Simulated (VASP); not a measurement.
A cell of PbO (litharge) near equilibrium:

```yaml
crystal:
  lattice:
    - [4.05666, 0.00000, 0.00000]
    - [0.00000, 4.05666, 0.00000]
    - [0.00000, 0.00000, 5.45208]
  atoms:
    - { symbol: Pb, position: [0.50000, 0.00000, 0.78147] }
    - { symbol: Pb, position: [0.00000, 0.50000, 0.21853] }
    - { symbol: O, position: [0.50000, 0.50000, 0.00000] }
    - { symbol: O, position: [0.00000, 0.00000, 0.00000] }
```

Method: PBE GGA, VASP's PBE PAW potentials (set 64) (plane waves; VASP 6.6.1).

Without a dispersion term in the relaxation, distances and binding between the weakly bound layers, chains or molecules are unreliable, and so is what depends on them. Unless said otherwise, spin-orbit coupling is left out, though it shifts the bands of the heavy elements here.

| run | ΔE (meV/atom) | σxx | σyy | σzz | largest shear component, with its sign (GPa) | largest force (eV/Å) | gap (eV) |
|---|---|---|---|---|---|---|---|
| as it is | 0.0 | 0.04 | 0.04 | 0.07 | 0.00 | 0.014 | 1.68 |
| after one change | 7.9 | 2.45 | 2.53 | 0.47 | 0.00 | 0.008 | 1.49 |
Stress is in GPa, positive when the cell is compressed; gaps are those on the k-mesh, and 0.00 means metallic.

**Question.** What was changed between the two runs?
(A) uniaxial strain of -4.0 % along y with the ions relaxed
(B) isotropic strain of -0.5 %
(C) atom 3 (O) moved by -0.075 Å along x
(D) uniaxial strain of +1.5 % along y with the ions relaxed

**Answer.** A, uniaxial strain of -4.0 % along y with the ions relaxed

The compound is PbO in the litharge structure.
